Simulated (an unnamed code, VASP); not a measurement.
# Te2Mo in two plane-wave programs, part 2 of 3

Aim: how closely do two programs agree when they are given the same cell, functional and k mesh? The cell is taken from a series of runs on this material, whose earlier steps may have relaxed, scaled, displaced or heated it; both programs get it as it stands.

VASP 6.6.1 and the unnamed code.

So far: Starting point; VASP: zone-centre phonons, PBEsol, pair 1.

## 3. The unnamed code: zone-centre phonons, PBEsol, pair 1

Level of this step: the unnamed code beside VASP: Kohn-Sham DFT, plane waves, PBEsol (unnamed code).

The unnamed code runs on its PAW soft_1 files.

The same cell, functional and mesh now go to the unnamed code, which takes its cutoff from its data sets.

File input.yaml:

```yaml
crystal:
  lattice:
    - [3.4909760873, 0.0, 0.0]
    - [-1.7454880436, 3.0535067154, 0.0]
    - [0.0, 0.0, 31.0]
  atoms:
    - { symbol: Mo, position: [0.3338610845, 0.667722169, 0.3225806452] }
    - { symbol: Te, position: [0.6664027911, 0.3328055821, 0.3805370261] }
    - { symbol: Te, position: [0.6664027911, 0.3328055821, 0.2646242643] }
  periodic: [true, true, false]
kpoints:
  mp_grid: { grid: [9, 9, 1] }
hamiltonian:
  xc: pbesol
  pseudopotentials: { kind: paw, paw: { folder: soft_1 }, xc_functional: pbe }
scf:
  occupations: { method: fixed }
output:
  eigenvalues: true
phonons:
  method: dfpt
```

On the command line:

```sh
$ dft run input.yaml --threads 4 --pin off --max-ram 16384MiB --backend cpu --events-out ev --progress --plain --runs-dir out
```

Numbers of over 12 decimals in the logs are rounded to 6 here.

What it wrote:

```text
Warning: crystal.symmetry: narrowed to the stabiliser of the run's FFT grids — unitary ops 4 → 2. A phonons.method: dfpt run fills in the rows of the dynamical matrix that it does not solve by its symmetry operations, which is exact only for operations that map its FFT grids onto themselves: filled in by any other, the frequencies could depend on the order in which like atoms are typed, or, by more than the grids' own error, on where the crystal sits among the grids' points. Excluded: 2 operations. The run can therefore solve more perturbations, solve them on more k-points, or both, and cost more. [rest of the remark cut]
Engine: dft, aarch64-unknown-linux-gnu
Pseudopotentials: kind: paw
Pseudopotential: Mo, paw, valence charge 14, recommended cutoff 420 eV (normal), soft_1/Mo.paw
Pseudopotential: Te, paw, valence charge 16, recommended cutoff 420 eV (normal), soft_1/Te.paw
Functional definition: PBEsol
  exchange = pbesol_x
  correlation = pbesol_c
Crystal: 3 atoms, lattice volume = 330.451 Å³
Basis set: ecut = 420 eV, 6413 PW (Γ), exchange–correlation on 48×48×432 points (8 copies of the dense FFT grid, shifted against one another)
Bands: 28, of which v1, the nominal top of the filled ones, is band 23 counted from 1 (22 counted from 0)
Symmetry: 4 space group operations
k-points: 25 of 81 (irreducible under 2 space group operations, time reversal used)
Non-local potential: Mo, projectors of the file, l = 0: 3, l = 1: 2, l = 2: 2, l = 3: 1
Non-local potential: Te, projectors of the file, l = 0: 2, l = 1: 2, l = 2: 2, l = 3: 1
PAW form: soft (Blöchl's): semilocal exchange-correlation on the pseudo side does not see the compensation charge
PAW frozen core: Mo, regenerated for the run's functional, and the local potential with it (the file was generated under x = pbe(κ = 0.804, μ = 0.219515), c = pbe(β = 0.066725))
PAW frozen core: Te, regenerated for the run's functional, and the local potential with it (the file was generated under x = pbe(κ = 0.804, μ = 0.219515), c = pbe(β = 0.066725))
PAW one-centre angular grid: Mo, 590 points (default); XC on 64 Gauss nodes
PAW one-centre angular grid: Te, 590 points (default); XC on 64 Gauss nodes
Initial density: superposition of atomic densities (neutral atoms: chi_scale 0, normalization atom)
Initial wavefunctions: pseudopotential atomic-orbital guess
Functional: x = pbesol(κ = 0.804, μ = 0.123457), c = pbesol(β = 0.046)
SCF iter   1: F=—  HF=-18702.226698 eV  |F-HF|=—  |Δ(HF+E_count)|=         —  Δρ=2.41e-2  dr2=2.60e0  ethr=3.10e-3  ⟨swp⟩=7.4  Hψ=3510  notcnv=0  defer=69
preconditioner: auto → Resta (q_TF=auto, 1.964 Å⁻¹)  ε∞=2.2  [insulator: Δε(μ)=1.192 eV  Ē_g=7.783 eV  n_scr=18 (ndim 8)  ℏωp=8.7 eV  f_vac=0.744  ε∞_Penn≈2.2  vacuum switching on, ρ_ref=4.4e-3 e/Å³]
SCF iter   2: F=—  HF=-18701.761806 eV  |F-HF|=—  |Δ(HF+E_count)|=   4.65e-1  Δρ=1.37e-2  dr2=2.28e0  ethr=3.10e-3  ⟨swp⟩=4.1  Hψ=1678  notcnv=0  defer=74
SCF iter   3: F=—  HF=-18701.566585 eV  |F-HF|=—  |Δ(HF+E_count)|=   1.95e-1  Δρ=9.97e-3  dr2=6.32e-1  ethr=3.10e-3  ⟨swp⟩=3.9  Hψ=1143  notcnv=0  defer=74
SCF iter   4: F=—  HF=-18701.497386 eV  |F-HF|=—  |Δ(HF+E_count)|=   6.92e-2  Δρ=4.99e-3  dr2=1.30e-1  ethr=1.37e-3  ⟨swp⟩=2.4  Hψ=1054  notcnv=0  defer=72
SCF iter   5: F=—  HF=-18701.481740 eV  |F-HF|=—  |Δ(HF+E_count)|=   1.56e-2  Δρ=6.27e-4  dr2=8.20e-4  ethr=2.84e-4  ⟨swp⟩=3.0  Hψ=1086  notcnv=0  defer=74
SCF iter   6: F=—  HF=-18701.482333 eV  |F-HF|=—  |Δ(HF+E_count)|=   5.94e-4  Δρ=2.72e-4  dr2=1.25e-4  ethr=1.78e-6  ⟨swp⟩=3.8  Hψ=1630  notcnv=0  defer=75
SCF iter   7: F=—  HF=-18701.482389 eV  |F-HF|=—  |Δ(HF+E_count)|=   5.61e-5  Δρ=1.45e-4  dr2=4.06e-5  ethr=2.72e-7  ⟨swp⟩=3.0  Hψ=1486  notcnv=0  defer=75
SCF iter   8: F=—  HF=-18701.482373 eV  |F-HF|=—  |Δ(HF+E_count)|=   1.63e-5  Δρ=5.06e-5  dr2=4.67e-6  ethr=8.83e-8  ⟨swp⟩=3.3  Hψ=1662  notcnv=0  defer=74
SCF iter   9: F=—  HF=-18701.482369 eV  |F-HF|=—  |Δ(HF+E_count)|=   4.33e-6  Δρ=1.57e-5  dr2=6.15e-7  ethr=1.01e-8  ⟨swp⟩=2.7  Hψ=1392  notcnv=0  defer=74
SCF iter  10: F=—  HF=-18701.482459 eV  |F-HF|=—  |Δ(HF+E_count)|=   8.97e-5  Δρ=2.29e-6  dr2=1.98e-8  ethr=1.34e-9  ⟨swp⟩=3.5  Hψ=1765  notcnv=0  defer=73
SCF iter  11: F=—  HF=-18701.482459 eV  |F-HF|=—  |Δ(HF+E_count)|=   3.10e-9  Δρ=7.32e-7  dr2=1.90e-9  ethr=4.31e-11  ⟨swp⟩=3.9  Hψ=1596  notcnv=0  defer=73
SCF iter  12: F=—  HF=-18701.482459 eV  |F-HF|=—  |Δ(HF+E_count)|=  3.64e-12  Δρ=1.04e-7  dr2=1.08e-10  ethr=4.13e-12  ⟨swp⟩=2.6  Hψ=1011  notcnv=0  defer=73
SCF iter  13: F=-18701.482459 eV  HF=-18701.482459 eV  |F-HF|=9.82e-11  |Δ(HF+E_count)|=  1.09e-11  Δρ=3.09e-8  dr2=6.11e-12  ethr=1.00e-12  ⟨swp⟩=28.0  Hψ=7368  notcnv=0
SCF 1 converged in 13 iterations: F = -18701.482459 eV  dr2 = 6.11e-12
  greatest PAW one-centre occupation: 0.998 electrons in one spin orbital (limit 2), on the Mo atom at site 0 (counted from 0), in its partial waves of l = 0
DFPT response loops at Γ: preconditioner auto → none (the input reference at scf.mixing.eps_inf says where Resta's filter doesn't serve); β = 0.50; Broyden in place of MSR1
SCF converged after 13 iterations
Free energy (F): -18701.482459 eV
Harris-Foulkes:  -18701.482459 eV  (|F-HF|=9.82e-11)
Internal energy: -18701.482459 eV  (E = F + TS)
E sigma→0 (E₀):  -18701.482459 eV
Fermi energy:    -4.946531 eV
--- Per-component energies (eV) ---
  E_band       = -1362.427806
  E_kinetic    = 769.072629
  E_local      = -110378.678231  (includes V_loc(G=0)·N_el)
  E_nonlocal   = 289.313966
  E_hartree    = 54668.771698
  E_xc         = -418.403782
  E_vxc        = -423.243349  (∫ρ·V_xc dr)
  E_paw        = -12343.488339  (= ΣΔE_a)
  E_vpaw       = -956.436059  (= ΣTr[D̂ρ^β])
  E_aug_tail   = 0.000223  (compensation charges beyond the density's cutoff)
  E_ewald      = 48710.970455
  E_core_change = 0.958922  (= ΣΔE_core)
  E_smearing   = -0.000000  (= −TS)
  E_closure    = -0.000000  (closes the sum)
  Σ components = -18701.482459   (vs F -18701.482459, Δ=0.00e0)
--- Band table (eV; the first three rows and the last of 25) ---
  k-point 0: bands = [... 19 lower, -6.5608, -5.8298, -5.7679, -5.4576, -1.7566 (-1.7566°), -1.6895 (-1.6895°), -1.4735 (-1.4735°), -1.3730, ... 1 higher]
  k-point 1: bands = [... 19 lower, -6.4164, -5.9851, -5.7149, -5.4774, -2.3715, -2.3706, -1.7355 (-1.7355°), -1.5513, ... 1 higher]
  k-point 2: bands = [... 19 lower, -6.4550, -6.0252, -5.9857, -5.6903, -3.3246, -2.7104, -2.4522, -1.3072, ... 1 higher]
  k-point 24: bands = [... 19 lower, -7.8032, -7.1858, -6.1186, -5.3712, -3.5722, -3.1081, -2.8224, -1.2802, ... 1 higher]
  ° read free of the cell's end (the report's vacuum.weakly_bound_levels)
--- Phonons (Γ-DFPT): 9 representative perturbations + reference, on 25 of 81 k-points (Σ response iterations 37) ---
  ASR residual: 1.074e-4 → 0.000e0 eV/Å²; symmetrization residual: 5.309e-5 eV/Å²
  The last average, over the group as it would stand without the narrowing to the FFT grids, took up to 1.594e-5 eV/Å² of the zone centre's force constants
  ASR residual per site (eV/Å²): 1.07e-4 5.82e-5 6.02e-5
  Γ frequencies (cm⁻¹): 0.00 0.00 0.00 117.84 118.08 173.22 237.03 238.09 294.58
  non-analytic LO–TO correction: not included (Born effective charges unavailable; polar crystals: no LO–TO splitting at Γ)
```

Elapsed: 72 s, on 4 threads of Arm Neoverse V1, shared host; peak memory 1.2 GiB.

## 4. Differences

Known differences besides the potentials themselves: fixed occupations in the unnamed code, narrow Gaussian smearing in VASP; the unnamed code cuts the interaction across the vacuum, VASP repeats the sheet without a dipole correction; the data sets hold 46 valence electrons in the unnamed code (on its PAW soft_1 files) and 26 in VASP; the cutoff is 420 eV in the unnamed code and 500 eV in VASP; the unnamed code makes its cores anew for this functional, VASP keeps those of its PBE data sets. Total energies have different zeros and are not compared.

Both answers:

| quantity | unnamed code | VASP | difference |
| --- | --- | --- | --- |
| optical mode 1 (cm⁻¹) | 117.8 | 117.9 | -0.05 % |
| optical mode 2 (cm⁻¹) | 118.1 | 118.1 | -0.05 % |
| optical mode 3 (cm⁻¹) | 173.2 | 173.9 | -0.40 % |
| optical mode 4 (cm⁻¹) | 237.0 | 237.2 | -0.07 % |
| optical mode 5 (cm⁻¹) | 238.1 | 238.2 | -0.03 % |
| optical mode 6 (cm⁻¹) | 294.6 | 295.5 | -0.32 % |

Modes are paired by rising frequency, not by their patterns, so a pair may set unlike modes beside each other; they are those without the splitting of longitudinal modes. Where the cell holds vacuum, a pressure given here is an average over it and none of the material.

## 5. The unnamed code: zone-centre phonons, PBEsol, pair 2

Second derivatives magnify differences that forces hide, and they need a tight electronic threshold.

The cell is taken from a series of runs on this material, whose earlier steps may have relaxed, scaled, displaced or heated it; both programs get it as it stands.

input.yaml, the sections that differ from step 3:

```yaml
crystal:
  lattice:
    - [3.5258858482, 0.0, 0.0]
    - [-1.7629429241, 3.0535067154, 0.0]
    - [0.0, 0.0, 31.0]
  atoms:
    - { symbol: Mo, position: [0.3333333333, 0.6666666667, 0.3225806452] }
    - { symbol: Te, position: [0.6666666667, 0.3333333333, 0.3803244294] }
    - { symbol: Te, position: [0.6666666667, 0.3333333333, 0.2648368609] }
  periodic: [true, true, false]
# kpoints, hamiltonian, scf, output, phonons: as in step 3
```

What it wrote:

```text
[...]
Crystal: 3 atoms, lattice volume = 333.756 Å³
Basis set: ecut = 420 eV, 6457 PW (Γ), exchange–correlation on 48×48×432 points (8 copies of the dense FFT grid, shifted against one another)
Bands: 28, of which v1, the nominal top of the filled ones, is band 23 counted from 1 (22 counted from 0)
Symmetry: 12 space group operations
[...]
k-point 24: bands = [... 19 lower, -7.7867, -7.2142, -6.1248, -5.3753, -3.5681, -3.2228, -2.8183, -1.3260, ... 1 higher]
  ° read free of the cell's end (the report's vacuum.weakly_bound_levels)
[...]
ASR residual: 1.451e-4 → 0.000e0 eV/Å²; symmetrization residual: 3.443e-5 eV/Å²
[...]
ASR residual per site (eV/Å²): 1.45e-4 1.07e-4 1.01e-4
  Γ frequencies (cm⁻¹): 0.00 0.00 0.00 117.72 117.72 173.15 236.81 236.81 293.85
[...]
[key lines of the parts left out:]
SCF converged after 11 iterations
Free energy (F): -18701.478241 eV
Fermi energy:    -4.968572 eV
```

The job ended after 52 s (4 threads of Arm Neoverse V1, shared host; peak memory 1.2 GiB).

## 6. VASP: zone-centre phonons, PBEsol, pair 2

The same cell, functional and mesh now go to VASP, with its own data sets.

File INCAR:

```
SYSTEM = Te2Mo
PREC = Accurate
ENCUT = 500
EDIFF = 1E-08
NELM = 120
ISMEAR = 0
SIGMA = 0.01
LREAL = .FALSE.
ALGO = Normal
GGA = PS
NBANDS = 19
LASPH = .TRUE.
LORBIT = 11
LWAVE = .FALSE.
LCHARG = .FALSE.
ISIF = 2
IBRION = 8
GGA_COMPAT = .FALSE.
EFERMI = MIDGAP
NELMDL = -8
KPAR = 2
```

File POSCAR:

```
Te2Mo
1.0
    3.5258858482      0.0000000000      0.0000000000
   -1.7629429241      3.0535067154      0.0000000000
    0.0000000000      0.0000000000     31.0000000000
Mo Te
1 2
Direct
    0.3333333333      0.6666666667      0.3225806452
    0.6666666666      0.3333333334      0.3803244294
    0.6666666666      0.3333333334      0.2648368609
```

File KPOINTS:

```
Automatic mesh
0
Gamma
9 9 1
0 0 0
```

The projector-augmented-wave data sets are Mo_sv and Te (PBE family, release 64).

On the command line:

```sh
$ mpirun -np 2 vasp_std
```

What it wrote:

```text
[banner, memory and clock lines left out]
running    2 mpi-ranks, on    1 nodes
[...]
[... a notice as in an earlier step ...]

 LDA part: xc-table for (Slater+PW92), standard interpolation
 POSCAR, INCAR and KPOINTS ok, starting setup
[...]
entering main loop
       N       E                     dE             d eps       ncg     rms          rms(c)
DAV:   1     0.130289154163E+03    0.13029E+03   -0.11772E+04   648   0.954E+02
DAV:   2    -0.977561296212E+01   -0.14006E+03   -0.13694E+03   656   0.190E+02
DAV:   3    -0.201555647511E+02   -0.10380E+02   -0.10297E+02   634   0.467E+01
DAV:   4    -0.203756237693E+02   -0.22006E+00   -0.21965E+00   662   0.712E+00
[...]
DAV:  29    -0.196072037184E+02   -0.12904E-07    0.30119E-09   316   0.352E-05    0.583E-05
DAV:  30    -0.196072037295E+02   -0.11065E-07    0.29846E-09   281   0.262E-05    0.985E-06
DAV:  31    -0.196072037312E+02   -0.17303E-08    0.30534E-09   285   0.123E-05
   1 F= -.19607204E+02 E0= -.19607204E+02  d E =0.000000E+00
[...]
RMM:  10    -0.373578455718E-01   -0.15728E-07   -0.33300E-08  3002   0.614E-05    0.265E-05
RMM:  11    -0.373578322454E-01    0.13326E-07   -0.31458E-09  2867   0.197E-05    0.883E-06
RMM:  12    -0.373578283585E-01    0.38869E-08   -0.50652E-09  2863   0.879E-06    0.169E-06
 first order change of Fermi-energy   0.14003E-03
 force on displaced ion       2 direction 1 :  -6.851  -0.000   0.001
 Linear response progress:
  Degree of freedom:   4/  4
       N       E                     dE             d eps       ncg     rms          rms(c)
RMM:   1    -0.905047876928E-01   -0.90505E-01    0.20895E-02  1103   0.109E+00
RMM:   2    -0.859219033384E-01    0.45829E-02   -0.59139E-03   780   0.342E-01    0.188E-01
RMM:   3    -0.858104875090E-01    0.11142E-03   -0.10083E-03   721   0.172E-01    0.179E-01
RMM:   4    -0.857486135460E-01    0.61874E-04   -0.14695E-04   712   0.716E-02    0.121E-01
[...]
RMM:  19    -0.857824669647E-01   -0.16467E-07   -0.35478E-08   820   0.261E-05    0.451E-05
RMM:  20    -0.857824878579E-01   -0.20893E-07   -0.37167E-08   831   0.282E-05    0.172E-05
RMM:  21    -0.857824891967E-01   -0.13389E-08    0.22589E-08   810   0.130E-05    0.947E-06
 first order change of Fermi-energy   0.12606E+01
 force on displaced ion       2 direction 3 :  -0.000   0.000 -12.665
 Linear response finished
```

OUTCAR, selected parts (step 6):

```text
  Total       -0.6698246     -0.6698246      0.1012360      0.0000000      0.0000000      0.0000000
  in kB       -3.2154580     -3.2154580      0.4859782      0.0000000      0.0000000      0.0000000
  external PRESSURE =      -1.9816459 kB  Pullay stress =       0.0000000 kB

 POSITION                                       TOTAL-FORCE (eV/Angst)
 -----------------------------------------------------------------------------------
     -0.00000      2.03567     10.00000         0.000000      0.000000     -0.000000
      1.76294      1.01784     11.79006        -0.000000      0.000000      0.030561
      1.76294      1.01784      8.20994         0.000000      0.000000     -0.030561
 -----------------------------------------------------------------------------------
    total drift:                                0.000001     -0.000000      0.000020

[... 2 further parts left out ...]
```

## 7. Side by side

What differs besides the data sets and the points named for the pairs above, as far as they apply: the data sets hold 46 valence electrons in the unnamed code (on its PAW soft_1 files) and 26 in VASP. Total energies have different zeros and are not compared.

The two programs side by side:

| quantity | unnamed code | VASP | difference |
| --- | --- | --- | --- |
| optical mode 1 to 2 (cm⁻¹) | 117.7 | 117.8 | -0.05 % |
| optical mode 3 (cm⁻¹) | 173.2 | 173.9 | -0.42 % |
| optical mode 4 to 5 (cm⁻¹) | 236.8 | 237.0 | -0.07 % |
| optical mode 6 (cm⁻¹) | 293.9 | 294.7 | -0.30 % |

Modes are paired by rising frequency, not by their patterns, so a pair may set unlike modes beside each other; they are those without the splitting of longitudinal modes. Where the cell holds vacuum, a pressure given here is an average over it and none of the material.

(Part 2 of 3 ends here.)

[Lines on the potential files, build, host, timing and source positions are cut from VASP's logs without a mark.]

[Logs are printed without paths, hosts, clocks, repeated set-up lines and the standing remarks that a program may print on its own settings, such as how far it seeks lower states.]

[Hosts, paths, dates, database ids (printed as entryN), source tags and the programs' standing remarks are cut or masked in the printed files.]

[VASP runs that did not converge can be left out without a line of their own.]
